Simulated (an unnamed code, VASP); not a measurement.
## PtSe2 (1T-PtSe2 3 layers, AB) in two plane-wave programs

One calculation is typed for both programs; each brings its own data sets. How far apart do they land? The cell is taken from a series of runs on this material, whose earlier steps may have relaxed, scaled, displaced or heated it; both programs get it as it stands.

Main program and level: unnamed code; plane waves, with VASP 6.6.1 beside it; PBE with D3(BJ).

### Step 1. Set-up

The cell holds 9 atoms: 6 Se and 3 Pt. Its edges and angles: a = 3.709 Å, b = 3.709 Å, c = 32.362 Å, α = 90.0°, β = 90.0°, γ = 120.0°. Vacuum lies along c.

### Step 2. The unnamed code: single point, PBE with D3(BJ)

The unnamed code runs on its default PAW (the set named soft_2) files.

With cell and atoms fixed, the geometry can't cause a difference; cores, projectors, grids and the points listed under the comparison can.

File input.yaml:

```yaml
crystal:
  lattice:
    - [3.7087012892, 0.0, 0.0]
    - [-1.8543506446, 3.2118295315, 0.0]
    - [0.0, 0.0, 32.3618174249]
  atoms:
    - { symbol: Se, position: [0.6666666667, 0.3333333333, 0.2781055181] }
    - { symbol: Pt, position: [0.0, 0.0, 0.3191090036] }
    - { symbol: Se, position: [0.3333333333, 0.6666666667, 0.3598566836] }
    - { symbol: Se, position: [0.0, 0.0, 0.4498877307] }
    - { symbol: Pt, position: [0.3333333333, 0.6666666667, 0.4906481986] }
    - { symbol: Se, position: [0.6666666667, 0.3333333333, 0.5315562805] }
    - { symbol: Se, position: [0.6666666667, 0.3333333333, 0.6401640338] }
    - { symbol: Pt, position: [0.0, 0.0, 0.6809720486] }
    - { symbol: Se, position: [0.3333333333, 0.6666666667, 0.7218944819] }
kpoints:
  mp_grid: { grid: [12, 12, 1] }
  band_path:
    path: [[0, 0, 0], [0.5, 0, 0], [0.33333333, 0.33333333, 0], [0, 0, 0]]
    npoints: 16
hamiltonian:
  xc: pbe
  dispersion: d3bj
scf:
  occupations: { method: fermi_dirac, width: 0.02585 }
  convergence: { dr2_threshold: 1.0e-10 }
efield:
  axis: 3
  dipole_correction: true
  ramp_position: 0.97
  ramp_width: 0.06
  amplitude: 0
output:
  dos: { projected: true, e_range: [-6, 5] }
  write_potential: true
  write_density: true
  volumetric_format: npy
  elf: true
```

Launch:

```
$ dft run input.yaml --threads 4 --pin off --max-ram 8192MiB --backend cpu --events-out ev --progress --plain --runs-dir out
```

Numbers of over 12 decimals in the logs are rounded to 6 here.

The program printed:

```text
Engine: dft, aarch64-unknown-linux-gnu
Pseudopotentials: kind: paw
Pseudopotential: Se, paw, valence charge 16, recommended cutoff 420 eV (normal), Se.paw
Pseudopotential: Pt, paw, valence charge 18, recommended cutoff 420 eV (normal), Pt.paw
Functional definition: PBE
  parameter kappa = 0.804
  parameter beta = 0.066725
  exchange = pbe_x(kappa = kappa, mu = beta*pi^2/3)
  correlation = pbe_c(beta = beta)
Crystal: 9 atoms, lattice volume = 385.485 Å³
Basis set: ecut = 420 eV, 7621 PW (Γ)
Bands: 90, of which v1, the nominal top of the filled ones, is band 75 counted from 1 (74 counted from 0)
Symmetry: 6 space group operations
Space group: P3m1 (ITA 156), of the structure as read, at distance tolerance 7.3e-5 Å
k-points: 19 of 144 (time reversal used)
Non-local potential: Se, projectors of the file, l = 0: 2, l = 1: 2, l = 2: 3, l = 3: 1
Non-local potential: Pt, projectors of the file, l = 0: 3, l = 1: 2, l = 2: 2, l = 3: 1
PAW form: soft (Blöchl's): semilocal exchange-correlation on the pseudo side does not see the compensation charge
PAW one-centre angular grid: Se, 590 points (default); XC on 64 Gauss nodes
PAW one-centre angular grid: Pt, 590 points (default); XC on 64 Gauss nodes
Initial density: superposition of atomic densities (neutral atoms: chi_scale 0, normalization atom), corrected by the library's trained network
Initial wavefunctions: pseudopotential atomic-orbital guess
Functional: x = pbe(κ = 0.804, μ = 0.219515), c = pbe(β = 0.066725)
SCF iter   1: F=—  HF=-70390.309983 eV  |F-HF|=—  |Δ(HF+E_count)|=         —  Δρ=2.08e-3  dr2=4.06e-2  ethr=1.77e-3  p=0.003 e·Å  D=1.30e-3 V/Å  ΔV_dip=-0.04 eV  dr2_dipole=8.33e-5  V_vac-E_F(+/−)=4.74/4.78 eV  ⟨swp⟩=7.4  Hψ=6694  notcnv=0  defer=12
efield: sawtooth ramp at fractional position 0.9700 (set: `efield.ramp_position`, or a place that a band, a saddle search or an elastic batch's reference lends), width 0.0600; the density the first Hamiltonian is built on has a dipole p = 0.003 e·Å; the dipole correction subtracts the counter field D = 1.30e-3 V/Å, which shifts the + side's vacuum level by -0.04 eV against the − side's; the planar-averaged density in the ramp window peaks in size at 5.2e-6 e/Å³
preconditioner: auto → Resta (q_TF=auto, 2.331 Å⁻¹)  ε∞=3.6  [insulator: Δε(μ)=0.540 eV  Ē_g=9.566 eV  σ=0.026 eV  W_gap=1.00  n_scr=102 (ndim 8)  ℏωp=15.4 eV  f_vac=0.492  D(μ)=0.00/eV (n_scr^D=0)  ε∞_Penn≈3.6  vacuum switching on, ρ_ref=6.6e-3 e/Å³]
SCF iter   2: F=—  HF=-70390.308521 eV  |F-HF|=—  |Δ(HF+E_count)|=   1.46e-3  Δρ=1.43e-3  dr2=4.51e-2  ethr=2.71e-5  p=-0.000 e·Å  D=-1.06e-4 V/Å  ΔV_dip=0.00 eV  dr2_dipole=4.52e-6  V_vac-E_F(+/−)=4.91/4.91 eV  ⟨swp⟩=2.2  Hψ=2661  notcnv=0  defer=171
SCF iter   3: F=—  HF=-70390.305783 eV  |F-HF|=—  |Δ(HF+E_count)|=   2.74e-3  Δρ=6.82e-4  dr2=5.30e-3  ethr=2.71e-5  p=0.000 e·Å  D=9.27e-5 V/Å  ΔV_dip=-0.00 eV  dr2_dipole=2.43e-5  V_vac-E_F(+/−)=4.81/4.81 eV  ⟨swp⟩=2.0  Hψ=1890  notcnv=0  defer=171
SCF iter   4: F=—  HF=-70390.306185 eV  |F-HF|=—  |Δ(HF+E_count)|=   4.02e-4  Δρ=5.02e-4  dr2=2.11e-3  ethr=3.53e-6  p=0.003 e·Å  D=1.19e-3 V/Å  ΔV_dip=-0.04 eV  dr2_dipole=4.14e-4  V_vac-E_F(+/−)=4.80/4.84 eV  ⟨swp⟩=2.0  Hψ=2054  notcnv=0  defer=171
SCF iter   5: F=—  HF=-70390.306090 eV  |F-HF|=—  |Δ(HF+E_count)|=   9.44e-5  Δρ=1.38e-4  dr2=3.48e-4  ethr=1.41e-6  p=-0.001 e·Å  D=-5.74e-4 V/Å  ΔV_dip=0.02 eV  dr2_dipole=1.82e-4  V_vac-E_F(+/−)=4.83/4.81 eV  ⟨swp⟩=2.0  Hψ=1976  notcnv=0  defer=171
SCF iter   6: F=—  HF=-70390.306087 eV  |F-HF|=—  |Δ(HF+E_count)|=   3.80e-6  Δρ=8.80e-5  dr2=3.50e-5  ethr=2.32e-7  p=0.000 e·Å  D=1.76e-4 V/Å  ΔV_dip=-0.01 eV  dr2_dipole=1.75e-6  V_vac-E_F(+/−)=4.81/4.82 eV  ⟨swp⟩=2.0  Hψ=1847  notcnv=0  defer=171
SCF iter   7: F=—  HF=-70390.306130 eV  |F-HF|=—  |Δ(HF+E_count)|=   4.38e-5  Δρ=3.47e-5  dr2=8.86e-6  ethr=2.33e-8  p=0.000 e·Å  D=1.13e-4 V/Å  ΔV_dip=-0.00 eV  dr2_dipole=2.00e-7  V_vac-E_F(+/−)=4.82/4.82 eV  ⟨swp⟩=2.1  Hψ=2175  notcnv=0  defer=171
SCF iter   8: F=—  HF=-70390.306124 eV  |F-HF|=—  |Δ(HF+E_count)|=   6.28e-6  Δρ=1.80e-5  dr2=4.14e-6  ethr=5.91e-9  p=0.000 e·Å  D=1.19e-4 V/Å  ΔV_dip=-0.00 eV  dr2_dipole=9.23e-8  V_vac-E_F(+/−)=4.82/4.82 eV  ⟨swp⟩=2.1  Hψ=2107  notcnv=0  defer=171
SCF iter   9: F=—  HF=-70390.306125 eV  |F-HF|=—  |Δ(HF+E_count)|=   6.65e-7  Δρ=1.11e-5  dr2=1.25e-6  ethr=2.76e-9  p=0.000 e·Å  D=1.48e-4 V/Å  ΔV_dip=-0.00 eV  dr2_dipole=1.14e-8  V_vac-E_F(+/−)=4.82/4.82 eV  ⟨swp⟩=2.0  Hψ=1979  notcnv=0  defer=171
SCF iter  10: F=—  HF=-70390.306125 eV  |F-HF|=—  |Δ(HF+E_count)|=   3.81e-7  Δρ=5.73e-6  dr2=1.96e-7  ethr=8.37e-10  p=0.000 e·Å  D=1.39e-4 V/Å  ΔV_dip=-0.00 eV  dr2_dipole=3.76e-10  V_vac-E_F(+/−)=4.82/4.82 eV  ⟨swp⟩=2.0  Hψ=2098  notcnv=0  defer=171
[...]
SCF iter  13: F=—  HF=-70390.306125 eV  |F-HF|=—  |Δ(HF+E_count)|=   5.40e-9  Δρ=4.71e-7  dr2=5.21e-9  ethr=5.70e-12  p=0.000 e·Å  D=1.40e-4 V/Å  ΔV_dip=-0.00 eV  dr2_dipole=4.85e-13  V_vac-E_F(+/−)=4.82/4.82 eV  ⟨swp⟩=2.0  Hψ=2106  notcnv=0  defer=171
SCF iter  14: F=—  HF=-70390.306125 eV  |F-HF|=—  |Δ(HF+E_count)|=  3.35e-10  Δρ=2.36e-7  dr2=5.30e-10  ethr=3.48e-12  p=0.000 e·Å  D=1.41e-4 V/Å  ΔV_dip=-0.00 eV  dr2_dipole=2.13e-10  V_vac-E_F(+/−)=4.82/4.82 eV  ⟨swp⟩=2.0  Hψ=1700  notcnv=0  defer=171
SCF iter  15: F=—  HF=-70390.306125 eV  |F-HF|=—  |Δ(HF+E_count)|=  1.31e-10  Δρ=1.69e-7  dr2=5.83e-10  ethr=1.00e-12  p=0.000 e·Å  D=1.39e-4 V/Å  ΔV_dip=-0.00 eV  dr2_dipole=3.25e-10  V_vac-E_F(+/−)=4.82/4.82 eV  ⟨swp⟩=2.0  Hψ=1952  notcnv=0  defer=171
SCF iter  16: F=—  HF=-70390.306125 eV  |F-HF|=—  |Δ(HF+E_count)|=  5.82e-11  Δρ=9.13e-8  dr2=1.06e-10  ethr=1.00e-12  p=0.000 e·Å  D=1.40e-4 V/Å  ΔV_dip=-0.00 eV  dr2_dipole=4.57e-11  V_vac-E_F(+/−)=4.82/4.82 eV  ⟨swp⟩=1.1  Hψ=1541  notcnv=0  defer=171
SCF iter  17: F=-70390.306125 eV  HF=-70390.306125 eV  |F-HF|=4.37e-11  |Δ(HF+E_count)|=  2.47e-10  Δρ=4.59e-8  dr2=2.51e-11  ethr=1.00e-12  p=0.000 e·Å  D=1.40e-4 V/Å  ΔV_dip=-0.00 eV  dr2_dipole=4.71e-12  V_vac-E_F(+/−)=4.82/4.82 eV  ⟨swp⟩=11.8  Hψ=5352  notcnv=0
SCF 1 converged in 17 iterations: F = -70390.306125 eV  dr2 = 2.51e-11
  greatest PAW one-centre occupation: 1.000 electrons in one spin orbital (limit 2), on the Pt atom at site 1 (counted from 0), in its partial waves of l = 0
NSCF: frozen V_eff on 49 k-points
efield: sawtooth ramp at fractional position 0.9700 (kept from the solve that this one continues, or follows in the run), width 0.0600; the density the first Hamiltonian is built on has a dipole p = 0.000 e·Å; the dipole correction subtracts the counter field D = 1.40e-4 V/Å, which shifts the + side's vacuum level by -0.00 eV against the − side's; the planar-averaged density in the ramp window peaks in size at 4.8e-6 e/Å³
WARN: The output density's exchange-correlation potential varies sharply where the density is thin. Do not read a vacuum level from v_tot or v_xc, or from such a field of the output density. On a cell that repeats whose density bears no net charge and no dipole along the vacuum's axis use v_es (v_loc + v_h of the components); under efield.dipole_correction with no amplitude use v_es + v_field, which holds any externa [...]
SCF converged after 17 iterations
Free energy (F): -70390.306125 eV
Harris-Foulkes:  -70390.306125 eV  (|F-HF|=4.37e-11)
Internal energy: -70390.306124 eV  (E = F + TS)
E sigma→0 (E₀):  -70390.306125 eV
Entropy (-TS):   -0.000002 eV (-0.000 meV/atom)
Fermi energy:    3.652817 eV
Dipole field:    D = 0.000142 V/Å  (p = 0.000302 e·Å, saw-weighted, corrected)
Work function:   Φ+ = 4.8187 eV   Φ− = 4.8233 eV
Levels:          The Fermi level and band energies are counted from a zero that moves with the ramp; work functions are not
--- Per-component energies (eV) ---
  E_band       = -4273.465689
  E_kinetic    = 2621.480921
  E_local      = -230980.138234  (includes V_loc(G=0)·N_el)
  E_nonlocal   = -2972.597638
  E_hartree    = 114056.930647
  E_xc         = -1410.298092
  E_vxc        = -1497.182815  (∫ρ·V_xc dr)
  E_paw        = -39833.089786  (= ΣΔE_a)
  E_vpaw       = 441.111650  (= ΣTr[D̂ρ^β])
  E_aug_tail   = -0.002942  (compensation charges beyond the density's cutoff)
  E_efield     = 0.000000  (sawtooth field / dipole correction)
  E_vefield    = 0.002128  (∫n·V_field dr)
  E_ewald      = 88130.763780
  E_disp       = -3.354780  (pairwise vdW)
  E_smearing   = -0.000002  (= −TS)
  E_closure    = -0.000000  (closes the sum)
  Σ components = -70390.306125   (vs F -70390.306125, Δ=0.00e0)
--- Band table (eV; the first three rows and the last of 19) ---
  k-point 0: bands = [... 71 lower, 2.7877, 2.8513, 2.8513, 3.1215, 5.6532, 5.6532, 5.7578, 5.7578, ... 11 higher]
  k-point 1: bands = [... 71 lower, 2.7925, 2.8595, 2.9880, 3.3242, 5.1429, 5.2651, 5.3648, 5.5257, ... 11 higher]
  k-point 2: bands = [... 71 lower, 2.7235, 2.7965, 3.0750, 3.2889, 4.3291, 4.4982, 4.7161, 5.2977, ... 11 higher]
  k-point 18: bands = [... 71 lower, 1.8217, 1.8507, 1.8641, 2.0415, 4.1496, 4.5296, 4.5454, 4.5793, ... 11 higher]
```

Run time: 60 s. Hardware: 4 threads of Arm Neoverse V1, shared host; peak memory 1.7 GiB.

In the SCF lines HF is the Harris–Foulkes energy and dr2 the Hartree energy of the density residual, in eV; the loop may stop once dr2 is under the threshold and the program's other checks hold. Hψ counts applications of the Hamiltonian.

### Step 3. VASP: single point, PBE with D3(BJ)

The same cell, functional, mesh and smearing now go to VASP, with its own data sets.

Lines of VASP's logs that name or quote its potential files are left out.

File INCAR:

```
SYSTEM = PtSe2
PREC = Accurate
ENCUT = 400
EDIFF = 1E-06
NELM = 120
ISMEAR = -1
SIGMA = 0.02585
LREAL = .FALSE.
ALGO = Normal
GGA = PE
IVDW = 12
NBANDS = 42
LASPH = .TRUE.
LORBIT = 11
LWAVE = .FALSE.
LCHARG = .FALSE.
ISIF = 2
LDIPOL = .TRUE.
IDIPOL = 3
DIPOL = 0.5 0.5 0.495
LVHAR = .TRUE.
GGA_COMPAT = .FALSE.
EFERMI = MIDGAP
NELMDL = -8
KPAR = 2
```

File POSCAR:

```
PtSe2
1.0
    3.7087012892      0.0000000000      0.0000000000
   -1.8543506446      3.2118295315      0.0000000000
    0.0000000000      0.0000000000     32.3618174249
Se Pt
6 3
Direct
    0.6666666667      0.3333333333      0.2781055181
    0.3333333333      0.6666666667      0.3598566836
    0.0000000000      0.0000000000      0.4498877307
    0.6666666667      0.3333333333      0.5315562805
    0.6666666667      0.3333333333      0.6401640338
    0.3333333333      0.6666666667      0.7218944819
    0.0000000000      0.0000000000      0.3191090036
    0.3333333333      0.6666666667      0.4906481986
    0.0000000000      0.0000000000      0.6809720486
```

File KPOINTS:

```
Automatic mesh
0
Gamma
12 12 1
0 0 0
```

The projector-augmented-wave data sets are Se and Pt (PBE family, release 64).

Launch:

```
$ mpirun -np 2 vasp_std
```

The program printed:

```text
[banner, memory and clock lines left out]
running    2 mpi-ranks, on    1 nodes
 distrk:  each k-point on    1 cores,    2 groups
 distr:  one band on    1 cores,    1 groups

 POSCAR found type information on POSCAR SePt
 POSCAR found :  2 types and       9 ions
 LDA part: xc-table for (Slater+PW92), standard interpolation
 POSCAR, INCAR and KPOINTS ok, starting setup
 FFT: planning ... GRIDC
 FFT: planning ... GRID_SOFT
 FFT: planning ... GRID
 WAVECAR not read
 entering main loop
       N       E                     dE             d eps       ncg     rms          rms(c)
DAV:   1     0.428310265169E+03    0.42831E+03   -0.22859E+04  1596   0.104E+03
DAV:   2    -0.321973239089E+01   -0.43153E+03   -0.41227E+03  2112   0.222E+02
DAV:   3    -0.440984926047E+02   -0.40879E+02   -0.39881E+02  1932   0.723E+01
DAV:   4    -0.452253810559E+02   -0.11269E+01   -0.11143E+01  1896   0.128E+01
DAV:   5    -0.452607120312E+02   -0.35331E-01   -0.35271E-01  1948   0.213E+00
DAV:   6    -0.452619530462E+02   -0.12410E-02   -0.12407E-02  2038   0.409E-01
DAV:   7    -0.452619980663E+02   -0.45020E-04   -0.45016E-04  2090   0.730E-02
DAV:   8    -0.452619995080E+02   -0.14418E-05   -0.14417E-05  1806   0.115E-02    0.214E+01
DAV:   9    -0.433511143499E+02    0.19109E+01   -0.12717E+01  1664   0.245E+01    0.123E+01
DAV:  10    -0.429151474039E+02    0.43597E+00   -0.38211E+00  1650   0.142E+01    0.531E+00
DAV:  11    -0.427719838336E+02    0.14316E+00   -0.29295E-01  1738   0.369E+00    0.140E+00
DAV:  12    -0.427535542986E+02    0.18430E-01   -0.10517E-01  1796   0.221E+00    0.340E-01
DAV:  13    -0.427543783139E+02   -0.82402E-03   -0.13257E-02  1762   0.665E-01    0.285E-01
DAV:  14    -0.427545538448E+02   -0.17553E-03   -0.10803E-03  1896   0.163E-01    0.270E-01
[...]
DAV:  21    -0.427548761596E+02   -0.10615E-04   -0.48589E-06  1810   0.118E-02    0.350E-03
DAV:  22    -0.427549038735E+02   -0.27714E-04   -0.11514E-05  1744   0.131E-02    0.142E-02
DAV:  23    -0.427549117288E+02   -0.78554E-05   -0.17462E-06  1320   0.735E-03    0.565E-03
DAV:  24    -0.427549224610E+02   -0.10732E-04   -0.18081E-06  1214   0.543E-03    0.158E-03
DAV:  25    -0.427549288403E+02   -0.63793E-05   -0.32570E-07  1262   0.208E-03    0.154E-03
DAV:  26    -0.427549327545E+02   -0.39142E-05   -0.22188E-07  1166   0.149E-03    0.825E-04
DAV:  27    -0.427549343184E+02   -0.15639E-05   -0.11989E-07  1148   0.115E-03    0.244E-04
DAV:  28    -0.427549346885E+02   -0.37010E-06   -0.38983E-08  1080   0.517E-04
   1 F= -.46109238E+02 E0= -.46109237E+02  d E =-.204435E-05
```

(Part 1 of 2 ends here.)

[Lines on the potential files, build, host, timing and source positions are cut from VASP's logs without a mark.]

[Logs are printed without paths, hosts, clocks, repeated set-up lines and the standing remarks that a program may print on its own settings, such as how far it seeks lower states.]

[Hosts, paths, dates, database ids (printed as entryN), source tags and the programs' standing remarks are cut or masked in the printed files.]

[VASP runs that did not converge can be left out without a line of their own.]
